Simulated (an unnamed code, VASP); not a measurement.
# Cross-check of TaTeSe (1T-TaSeTe monolayer) between VASP and the unnamed code, part 2 of 2

Wanted: the spread between two codes on one cell, functional and k mesh. The structure shown is the end of the unnamed-code relaxation below.

VASP 6.6.1 and the unnamed code.

So far: Set-up; the unnamed code: relaxation, PBE.

## 3. VASP: single point, PBE

Level of this step: PBE, zero-moment start; plane waves and PAW (Te, Ta_pv, Se) (VASP).

The same cell, functional, mesh and smearing now go to VASP, with its own data sets.

Lines of VASP's logs that name or quote its potential files are left out.

File INCAR:

```
SYSTEM = TaTeSe
PREC = Accurate
ENCUT = 400
EDIFF = 1E-06
NELM = 200
ISMEAR = -1
SIGMA = 0.05
LREAL = .FALSE.
ALGO = Normal
GGA = PE
NBANDS = 19
ISPIN = 2
MAGMOM = 0 -0 -0
LASPH = .TRUE.
LMAXMIX = 4
LORBIT = 11
LWAVE = .FALSE.
LCHARG = .FALSE.
ISIF = 2
LDIPOL = .TRUE.
IDIPOL = 3
DIPOL = 0.5 0.5 0.35
LVHAR = .TRUE.
GGA_COMPAT = .FALSE.
NELMDL = -8
```

File POSCAR:

```
TaTeSe
1.0
    3.5988915567      0.0000000000      0.0000000000
   -1.7994457783      3.1167315135      0.0000000000
    0.0000000000      0.0000000000     30.9211967271
Te Ta Se
1 1 1
Direct
    0.6666666667      0.3333333333      0.2922431140
    0.0000000000      1.0000000000      0.3536381137
    0.3333333334      0.6666666666      0.4046754247
```

File KPOINTS:

```
Automatic mesh
0
Gamma
9 9 1
0 0 0
```

The projector-augmented-wave data sets are Te, Ta_pv and Se (PBE family, release 64).

Launch:

```bash
mpirun -np 1 vasp_std
```

Numbers of over 12 decimals in the logs are rounded to 6 here.

Log:

```text
[banner, memory and clock lines left out]
running    1 mpi-ranks, on    1 nodes
 distrk:  each k-point on    1 cores,    1 groups
 distr:  one band on    1 cores,    1 groups

 POSCAR found type information on POSCAR TeTaSe
 POSCAR found :  3 types and       3 ions
 LDA part: xc-table for (Slater+PW92), standard interpolation
 POSCAR, INCAR and KPOINTS ok, starting setup
 FFT: planning ... GRIDC
 FFT: planning ... GRID_SOFT
 FFT: planning ... GRID
 WAVECAR not read
 entering main loop
       N       E                     dE             d eps       ncg     rms          rms(c)
DAV:   1     0.107651412116E+03    0.10765E+03   -0.84688E+03  1152   0.682E+02
DAV:   2    -0.916775814137E+01   -0.11682E+03   -0.11419E+03  1214   0.154E+02
DAV:   3    -0.208582353671E+02   -0.11690E+02   -0.11608E+02  1300   0.468E+01
DAV:   4    -0.211016763695E+02   -0.24344E+00   -0.24288E+00  1434   0.766E+00
DAV:   5    -0.211034089968E+02   -0.17326E-02   -0.17320E-02  1315   0.631E-01
DAV:   6    -0.211034574807E+02   -0.48484E-04   -0.48478E-04  1444   0.776E-02
DAV:   7    -0.211034580397E+02   -0.55905E-06   -0.55894E-06  1328   0.820E-03
DAV:   8    -0.211034580494E+02   -0.96866E-08   -0.98215E-08  1084   0.105E-03    0.144E+01
DAV:   9    -0.202422641329E+02    0.86119E+00   -0.50166E+00  1006   0.112E+01    0.709E+00
DAV:  10    -0.201553316674E+02    0.86932E-01   -0.19764E+00  1094   0.557E+00    0.275E+00
DAV:  11    -0.200676223855E+02    0.87709E-01   -0.46010E-01  1120   0.317E+00    0.800E-01
DAV:  12    -0.200664785780E+02    0.11438E-02   -0.26212E-02  1176   0.856E-01    0.311E-01
DAV:  13    -0.200649648996E+02    0.15137E-02   -0.29634E-03  1160   0.338E-01    0.173E-01
DAV:  14    -0.200643480227E+02    0.61688E-03   -0.76866E-04  1262   0.143E-01    0.632E-02
[...]
DAV:  21    -0.200647600678E+02   -0.72494E-04   -0.26493E-06  1014   0.529E-03    0.325E-03
DAV:  22    -0.200647748268E+02   -0.14759E-04   -0.16240E-07  1042   0.172E-03    0.198E-03
DAV:  23    -0.200647966395E+02   -0.21813E-04   -0.51275E-07   880   0.234E-03    0.169E-03
DAV:  24    -0.200647994860E+02   -0.28465E-05   -0.31292E-07  1020   0.130E-03    0.822E-04
DAV:  25    -0.200648018597E+02   -0.23737E-05   -0.23962E-08   920   0.501E-04    0.344E-04
DAV:  26    -0.200648062699E+02   -0.44101E-05   -0.12914E-07   822   0.798E-04    0.489E-04
DAV:  27    -0.200648077382E+02   -0.14684E-05   -0.22505E-08   924   0.394E-04    0.219E-04
DAV:  28    -0.200648085011E+02   -0.76292E-06   -0.67790E-09   822   0.211E-04
   1 F= -.20064809E+02 E0= -.20053506E+02  d E =-.226053E-01  mag=    -0.0000
```

Hardware: 1 MPI rank of AMD EPYC 7R13 (Zen 3), shared host.

OUTCAR, selected parts (step 3):

```text
ion  position               nearest neighbor table
   1  0.667  0.333  0.292-   2 2.81   2 2.81   2 2.81
   2  0.000  0.000  0.354-   3 2.61   3 2.61   3 2.61   1 2.81   1 2.81   1 2.81
   3  0.333  0.667  0.405-   2 2.61   2 2.61   2 2.61

  LATTYP: Found a hexagonal cell.
 ALAT       =     3.5988915567
 C/A-ratio  =     8.5918667567

 Subroutine GETGRP returns: Found  6 space group operations
 (whereof  6 operations were pure point group operations)

The static configuration has the point symmetry C_3v.

 Found     12 irreducible k-points:

   k-points           NKPTS =     12   k-points in BZ     NKDIM =     12   number of bands    NBANDS=     19

   dimension x,y,z NGX =    24 NGY =   24 NGZ =  210
   dimension x,y,z NGXF=    48 NGYF=   48 NGZF=  420

   ENCUT  =  400.0 eV  29.40 Ry    5.42 a.u.   5.87  5.87 50.42*2*pi/ulx,y,z

   NELECT =      23.0000    total number of electrons

 k-points in reciprocal lattice and weights: Automatic mesh
   0.00000000  0.00000000  0.00000000       0.012
   0.11111111  0.00000000  0.00000000       0.074
   0.22222222  0.00000000  0.00000000       0.074
   0.33333333  0.00000000  0.00000000       0.074
   0.44444444  0.00000000  0.00000000       0.074
   0.11111111  0.11111111  0.00000000       0.074
   0.22222222  0.11111111  0.00000000       0.148
   0.33333333  0.11111111  0.00000000       0.148
   0.44444444  0.11111111  0.00000000       0.074
   0.22222222  0.22222222  0.00000000       0.074
   0.33333333  0.22222222  0.00000000       0.148
   0.33333333  0.33333333  0.00000000       0.025

 dipolmoment           0.000000      0.000000      0.024934 electrons x Angstroem

 average (electrostatic) potential at core
       1 -96.8229       2 -46.0123       3 -60.8507

 E-fermi :  -2.3019

 spin component 1
 k-point     1 :       0.0000    0.0000    0.0000
  band No.  band energies     occupation
    ...
      5     -14.6687      1.00000
      6      -7.9910      1.00000
      7      -5.1638      1.00000
      8      -5.1638      1.00000
      9      -4.7640      1.00000
     10      -2.1477      0.04372
     11      -2.1408      0.03835
     12      -2.1408      0.03835
     13      -1.7478      0.00002
     14      -1.7478      0.00002
    ...

 k-point     2 :       0.1111    0.0000    0.0000
  band No.  band energies     occupation
    ...
      7      -5.7742      1.00000
      8      -5.1161      1.00000
      9      -4.3442      1.00000
     10      -3.3790      1.00000
     11      -2.7548      0.99988
     12      -2.2354      0.20905
     13      -1.3233      0.00000
     14      -1.1594      0.00000
     15       0.8501      0.00000
     16       1.4976      0.00000
    ...

 k-point     3 :       0.2222    0.0000    0.0000
  band No.  band energies     occupation
    ...
      8      -5.2385      1.00000
      9      -5.0779      1.00000
     10      -4.1301      1.00000
     11      -3.2652      1.00000
     12      -2.6239      0.99841
     13      -1.0699      0.00000
     14      -0.7321      0.00000
     15       0.5330      0.00000
     16       1.4293      0.00000
     17       2.1707      0.00000
    ...

 k-point     4 :       0.3333    0.0000    0.0000
  band No.  band energies     occupation
    ...
      8      -6.2314      1.00000
      9      -5.1951      1.00000
     10      -4.5653      1.00000
     11      -3.4095      1.00000
     12      -3.0663      1.00000
     13      -0.6622      0.00000
     14      -0.5441      0.00000
     15       1.1614      0.00000
     16       1.5665      0.00000
     17       2.3394      0.00000
    ...

 k-point     5 :       0.4444    0.0000    0.0000
  band No.  band energies     occupation
    ...
      8      -5.9733      1.00000
      9      -5.3353      1.00000
     10      -4.8140      1.00000
     11      -3.4022      1.00000
     12      -3.2375      1.00000
     13      -0.3686      0.00000
     14      -0.0913      0.00000
     15       0.9421      0.00000
     16       1.6629      0.00000
     17       2.2755      0.00000
    ...

 k-point     6 :       0.1111    0.1111    0.0000
  band No.  band energies     occupation
    ...
      7      -6.2719      1.00000
      8      -5.2021      1.00000
      9      -4.4827      1.00000
     10      -4.1968      1.00000
     11      -3.4908      1.00000
     12      -2.1606      0.05587
     13      -1.2397      0.00000
     14      -0.8700      0.00000
     15       0.7881      0.00000
     16       0.9952      0.00000
    ...

  Total       -0.0092356     -0.0092356      0.0389450     -0.0000000      0.0000000     -0.0000000
  in kB       -0.0426630     -0.0426630      0.1799028     -0.0000000      0.0000000     -0.0000000
  external PRESSURE =       0.0315256 kB  Pullay stress =       0.0000000 kB

  energy-cutoff  :      400.00
  volume of cell :      346.84
      direct lattice vectors                 reciprocal lattice vectors
     3.598891557  0.000000000  0.000000000     0.277863332  0.160424470  0.000000000
    -1.799445778  3.116731513  0.000000000     0.000000000  0.320848939  0.000000000
     0.000000000  0.000000000 30.921196727     0.000000000  0.000000000  0.032340275

 POSITION                                       TOTAL-FORCE (eV/Angst)
 -----------------------------------------------------------------------------------
      1.79945      1.03891      9.03651         0.000000     -0.000000     -0.012582
      0.00000      0.00000     10.93491        -0.000000      0.000000     -0.010206
      0.00000      2.07782     12.51305        -0.000000      0.000000      0.022788
 -----------------------------------------------------------------------------------
    total drift:                               -0.000000      0.000000     -0.000211

  FREE ENERGIE OF THE ION-ELECTRON SYSTEM (eV)
  ---------------------------------------------------
  free  energy   TOTEN  =       -20.0648085011 eV

  energy  without entropy=      -20.0422031704  energy(sigma->0) =      -20.05350584

 vacuum level on the upper side and lower side of the slab         2.380         1.978

 total charge
# of ion       s       p       d       tot
------------------------------------------
    1        1.384   1.998   0.054   3.436
    2        0.288   6.153   2.272   8.713
    3        1.467   2.359   0.051   3.878
--------------------------------------------------
tot          3.138  10.511   2.378  16.027

 magnetization (x)
# of ion       s       p       d       tot
------------------------------------------
    1        0.000   0.000  -0.000   0.000
    2       -0.000  -0.000  -0.000  -0.000
    3       -0.000  -0.000  -0.000  -0.000
--------------------------------------------------
tot         -0.000   0.000  -0.000  -0.000

[... 2 further parts left out ...]
```

## 4. Differences

Known differences besides the potentials themselves: the unnamed code cuts the interaction across the vacuum, VASP repeats the sheet with a dipole correction (LDIPOL); the data sets hold 45 valence electrons in the unnamed code (on its default PAW (the set named soft_2) files) and 23 in VASP; the cutoff is 420 eV in the unnamed code and 400 eV in VASP. Total energies have different zeros and are not compared.

The largest component of a force difference here is 23 meV/Å. Where the cell holds vacuum, a pressure given here is an average over it and none of the material.

## 5. What came out

```yaml
r_m_s_force_difference_single_point_pbe: 9.8 meV/Å
```

The r.m.s. force difference is 9.8 meV/Å (single point, PBE), within the 12 meV/Å picked in this series as the mark of a large difference. The data sets hold unlike numbers of valence electrons (45 in the unnamed code and 23 in VASP), so part of the differences may come from the potentials. Such differences can come from data sets, numerical settings and the points named under the comparisons, not from the functional's error against experiment.

[Lines on the potential files, build, host, timing and source positions are cut from VASP's logs without a mark.]

[Logs are printed without paths, hosts, clocks, repeated set-up lines and the standing remarks that a program may print on its own settings, such as how far it seeks lower states.]

[Hosts, paths, dates, database ids (printed as entryN), source tags and the programs' standing remarks are cut or masked in the printed files.]

[VASP runs that did not converge can be left out without a line of their own.]
